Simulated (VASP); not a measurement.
A convergence study with VASP on Ta (bcc): a few settings are varied, all else stays as given below, so the limit is that of these other settings. The cell's lengths are 1 % over those of the tabulated start, so it is off equilibrium.

```
Ta
1.0
   -1.66650     1.66650     1.66650
    1.66650    -1.66650     1.66650
    1.66650     1.66650    -1.66650
Ta
1
Direct
  0.00000   0.00000   0.00000
```

These are PBEsol GGA, VASP's PBE PAW potentials (set 64) (plane waves; VASP) values and carry that method's errors. The last row used: 900 eV cut-off, 13×13×13 Γ-centred mesh, first-order Methfessel-Paxton smearing of 0.10 eV, potentials Ta.

Energies of different potentials or hybrids have different zeros.

```
setting                    E (eV/atom)  pressure (GPa)  plane waves
-------------------------  -----------  --------------  -----------
ENCUT = 300, POTCAR Ta_pv     -12.5257           -8.72          236
ENCUT = 400, POTCAR Ta_pv     -12.5280           -8.23          358
ENCUT = 520, POTCAR Ta_pv     -12.5282           -8.19          531
ENCUT = 700, POTCAR Ta_pv     -12.5284           -8.16          790
ENCUT = 900, POTCAR Ta_pv     -12.5284           -8.15         1157
ENCUT = 300, POTCAR Ta        -12.5760          -10.18          236
ENCUT = 400, POTCAR Ta        -12.5770           -9.96          358
ENCUT = 520, POTCAR Ta        -12.5773           -9.96          531
ENCUT = 700, POTCAR Ta             [?]           -9.94          790
ENCUT = 900, POTCAR Ta        -12.5770           -9.94         1157
```

### Question
Complete the blanks.

### Answer

- ENCUT = 700, POTCAR Ta, E (eV/atom): -12.5772

Left out are rungs that failed or repeat a setting and relaxations that didn't move; long series are thinned to 24 rows.

The compound is Ta in the bcc structure. The cell was not relaxed at this level.
